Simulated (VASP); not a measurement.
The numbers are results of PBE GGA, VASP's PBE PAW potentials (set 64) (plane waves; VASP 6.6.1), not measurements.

The input files of a VASP run:

**POSCAR**
```
GaAs
1
    0.0000000000     2.8621750000     2.8621750000
    2.8621750000     0.0000000000     2.8621750000
    2.8621750000     2.8621750000     0.0000000000
Ga As
1 1
Direct
  0.0000000000   0.0000000000   0.0000000000
  0.2500000000   0.2500000000   0.2500000000
```

**KPOINTS**
```
kpoints
0
G
  4 4 4
0 0 0
```

### INCAR
```
# general
SYSTEM   =  GaAs
PREC     =  Normal
ENCUT    =  500   # plane-wave cut-off (eV)
LREAL    =  .False.
LASPH    =  .True.
NBANDS   =  160

# electronic loop
EDIFF    =  1E-8   # SCF stop (eV)
NELM     =  1   # most electronic steps
ALGO     =  Exact

# smearing
ISMEAR   =  0   # Gaussian
SIGMA    =  0.01

# functional
GGA      =  PE   # PBE

# output
LWAVE    =  .True.
LCHARG   =  .False.

# other
LOPTICS  =  .True.
```

POTCAR, in this order: Ga_d_GW As_GW (PBE.64 set). Program: vasp_std. Read from the step before: WAVECAR.

The run wrote:

### OUTCAR
```
 ion  position               nearest neighbor table
   1  0.000  0.000  0.000-   2 2.48   2 2.48   2 2.48   2 2.48
   2  0.250  0.250  0.250-   1 2.48   1 2.48   1 2.48   1 2.48
  LATTYP: Found a face centered cubic cell.
 ALAT       =     5.7243500000
 Subroutine PRICEL returns:
 Original cell was already a primitive cell.
 Subroutine GETGRP returns: Found 24 space group operations
The static configuration has the point symmetry T_d .
The dynamic configuration has the point symmetry T_d .
 Subroutine INISYM returns: Found 24 space group operations
 Subroutine IBZKPT returns following result:
 Found      8 irreducible k-points:

 Following reciprocal coordinates:
            Coordinates               Weight
  0.000000  0.000000  0.000000      1.000000
  0.250000  0.000000  0.000000      8.000000
  0.500000  0.000000  0.000000      4.000000
  0.250000  0.250000  0.000000      6.000000
  0.500000  0.250000  0.000000     24.000000
 -0.250000  0.250000  0.000000     12.000000
  0.500000  0.500000  0.000000      3.000000
 -0.250000  0.500000  0.250000      6.000000
   k-points           NKPTS =      8   k-points in BZ     NKDIM =      8   number of bands    NBANDS=    160
   number of dos      NEDOS =    301   number of ions     NIONS =      2
   total plane-waves  NPLWV =  13824
   dimension x,y,z NGX =    24 NGY =   24 NGZ =   24
   dimension x,y,z NGXF=    48 NGYF=   48 NGZF=   48
   ions per type =               1   1
   PREC   = normal    normal or accurate (medium, high low for compatibility)
   ISTART =      1    job   : 0-new  1-cont  2-samecut
   ICHARG =      0    charge: 1-file 2-atom 10-const
   ISPIN  =      1    spin polarized calculation?
   LNONCOLLINEAR =      F non collinear calculations
   LSORBIT =      F    spin-orbit coupling
   INIWAV =      1    electr: 0-lowe 1-rand  2-diag
   ENCUT  =  500.0 eV  36.75 Ry    6.06 a.u.   7.38  7.38  7.38*2*pi/ulx,y,z
   NELM   =      1;   NELMIN=  2; NELMDL=  0     # of ELM steps
   EDIFF  = 0.1E-07   stopping-criterion for ELM
...
```

OSZICAR:
```
       N       E                     dE             d eps       ncg     rms          rms(c)
DIA:   1    -0.809110151829E+01   -0.80911E+01    0.00000E+00     0   0.000E+00
   1 F= -.80911015E+01 E0= -.80911015E+01  d E =-.163653E-24
 imaginary and real dielectric function
```

File OUTCAR:
```


 plasma frequency squared (from intraband transitions) (eV^2)
  --------------------------------------------------------------------------------------
       0.000      -0.000      -0.000
      -0.000       0.000       0.000
       0.000      -0.000       0.000

 plasma frequency squared (from interband transitions, int dw w eps(2)(w)) (eV^2)
  --------------------------------------------------------------------------------------
     494.852       0.000       0.000      -0.000       0.000      -0.000
       0.000       0.000     494.852       0.000      -0.000      -0.000
       0.000       0.000      -0.000       0.000     494.852       0.000
```
(Selected blocks of OUTCAR.)

**OUTCAR**
```
 val. band max:        3.5565208569   @ k =   0.0000   0.0000   0.0000

 cond. band min:       3.7786400325   @ k =   0.0000   0.0000   0.0000



 k-point     1 :       0.0000    0.0000    0.0000
  band No.  band energies     occupation
      1     -11.2438      2.00000
      2     -11.2438      2.00000
      3     -11.2438      2.00000
      4     -11.1750      2.00000
      5     -11.1750      2.00000
      6      -8.9102      2.00000
      7       3.5565      2.00000
      8       3.5565      2.00000
      9       3.5565      2.00000
     10       3.7786      0.00000
     11       7.2413      0.00000
     12       7.2413      0.00000
     13       7.2414      0.00000
     14      11.0256      0.00000
     15      13.5394      0.00000
     16      13.5394      0.00000
     17      14.9857      0.00000
     18      14.9857      0.00000
     19      14.9857      0.00000
     20      17.9371      0.00000
     21      28.2907      0.00000
     22      28.2907      0.00000
     23      28.2907      0.00000
     24      29.1408      0.00000
     25      29.1408      0.00000
     26      29.1408      0.00000
     27      29.9652      0.00000
     28      29.9652      0.00000
     29      29.9652      0.00000
     30      30.3765      0.00000
     31      30.3765      0.00000
     32      37.6894      0.00000
     33      41.3642      0.00000
     34      41.3642      0.00000
     35      41.3642      0.00000
     36      41.5539      0.00000
     37      41.5539      0.00000
     38      42.4720      0.00000
     39      43.0027      0.00000
     40      43.0027      0.00000
     41      43.0027      0.00000
     42      43.1961      0.00000
     43      43.1961      0.00000
     44      43.1961      0.00000
     45      44.2112      0.00000
     46      44.2112      0.00000
     47      44.2112      0.00000
     48      44.9163      0.00000
     49      44.9163      0.00000
     50      44.9163      0.00000
     51      45.8328      0.00000
     52      45.8328      0.00000
...
```

This step starts from the orbitals of the step before and diagonalises the Hamiltonian once, to get many empty bands; it runs no self-consistency cycle of its own.

The compound is GaAs in the zinc blende structure. This cell is one point of a volume scan, at 1.04 of the reference volume. The k-mesh is coarse (spacing up to 0.48 per Å, 2π included), so the numbers may not be converged in it.
